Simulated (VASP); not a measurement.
VASP runs on NiSb (NiAs type) share one base input (PBE GGA, plane waves, VASP's PBE PAW potentials (set 64)) and change the settings named in each case.

INCAR:
```
SYSTEM = NiSb
PREC = Accurate; ENCUT = 400; LREAL = .FALSE.
LASPH = .TRUE.
EDIFF = 1E-6; NELM = 100; ALGO = Normal
LMAXMIX = 4
ISMEAR = 1; SIGMA = 0.1
GGA = PE
ISIF = 2
LWAVE = .FALSE.; LCHARG = .FALSE.
```

### POSCAR
```
NiSb
5.123390
  0.3921460205  -0.6483301096   0.0000000000
  0.3921460205   0.6483301096   0.0000000000
  0.0000000000   0.0000000000   1.0000000000
Ni Sb
2 2
direct
  0.0000000000   0.0000000000   0.5000000000
  0.0000000000   0.0000000000   0.0000000000
  0.3333330000   0.6666670000   0.2500000000
  0.6797060000   0.3463720000   0.7500000000
```

KPOINTS:
```
Automatic mesh
0
Gamma
8 8 6
0 0 0
```

POTCAR, in this order: Ni Sb (PBE.64 set). Program: vasp_std.

```tsv
change	E(σ→0) (eV/atom)	pressure (GPa)	largest force (eV/Å)	−TS (eV)	plane waves
base run	-5.0609	3.81	0.458	-0.0007	1265
ENCUT = 175	-4.3297	-88.18	0.428	-0.0009	368
ENCUT = 250	-5.0519	0.32	0.454	-0.0007	638
ENCUT = 350	-5.0628	3.84	0.458	-0.0007	1030
ENCUT = 375	-5.0616	3.78	0.458	-0.0007	1150
ENCUT = 425	-5.0605	3.88	0.458	-0.0007	1374
ENCUT = 550	-5.0605	4.01	0.458	-0.0007	2025
ENCUT = 600	-5.0605	3.99	0.458	-0.0007	2303
```
 Unless said otherwise, spin-orbit coupling is left out, though it shifts the bands of the heavy elements here.

Left out are runs that ran out of time, are held back, or changed the cell or the kind of run, fixed moments of cells without a moment, rows past the twelfth, gaps on odd meshes, pressures of charged cells and columns that move by less than the noise.

The compound is NiSb in the NiAs type structure. The cell was not relaxed at this level, it is distorted from the ideal structure. The run is not spin-polarised, so no magnetic state was tried.
